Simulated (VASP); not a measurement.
Input for VASP

File KPOINTS:
```
Automatic mesh
0
Gamma
6 6 5
0 0 0
```

**INCAR**
```
SYSTEM=LaGa2
PREC=Accurate; ENCUT=300; LREAL=.FALSE.
LASPH=.TRUE.
EDIFF=1E-6; NELM=100; ALGO=Normal
LMAXMIX=6
ISMEAR=-1; SIGMA=0.1
GGA=PS; GGA_COMPAT=.FALSE.
MAGMOM=9*0.0; LSORBIT=.TRUE.; LNONCOLLINEAR=.TRUE.
ISIF=2
LWAVE=.FALSE.; LCHARG=.FALSE.; LORBIT=11
```

### POSCAR
```
LaGa2
1.0
  4.2934500000   0.0000000000   0.0000000000
 -2.1467250000   3.7182370000   0.0000000000
  0.0000000000   0.0000000000   4.4905900000
La Ga
1 2
direct
  0.0002470000   0.0014110000   0.0019930000
  0.3382660000   0.6684210000   0.4947470000
  0.6614860000   0.3301680000   0.5032600000
```

POTCAR, in this order: La Ga_d (PBE.64 set). Program: vasp_ncl.

### Question
Translate this PBEsol+SOC calculation to the unnamed code.

### Answer
One equivalent input (not run):
Unnamed-code input:
```yaml
crystal:
  lattice:
    - [4.2934500, 0.0000000, 0.0000000]
    - [-2.1467250, 3.7182370, 0.0000000]
    - [0.0000000, 0.0000000, 4.4905900]
  atoms:
    - { symbol: La, position: [0.0002470, 0.0014110, 0.0019930] }
    - { symbol: Ga, position: [0.3382660, 0.6684210, 0.4947470] }
    - { symbol: Ga, position: [0.6614860, 0.3301680, 0.5032600] }
kpoints:
  mp_grid: { grid: [6, 6, 5] }
hamiltonian:
  xc: pbesol
  pseudopotentials: { kind: paw }
magnetization: { noncollinear: true, spin_orbit: true }
scf:
  occupations: { method: fermi_dirac, width: 0.1 }
  max_iter: 100
output: { forces: true, stress: true, eigenvalues: true }
```
Limits of the translation: each code has its own PAW files, so the cut-off isn't converted (ENCUT is set for VASP's; basis.ecutwfc is left out, and the unnamed code then takes the one that its files recommend); the unnamed code stops its SCF on the density residual and VASP on the energy change (EDIFF).

The structure comes from a computed database's LaGa2 entry; how it stands against other phases isn't given here. The cell was not relaxed at this level, atoms are displaced from their ideal sites. The run is one of a series of settings (GGA_COMPAT = .FALSE., LNONCOLLINEAR = .TRUE., LSORBIT = .TRUE., MAGMOM = 0.0 0.0 0.0 0.0 0.0 0.0 0.0 0.0 0.0, program vasp_ncl against the base run), some of them coarse on purpose.
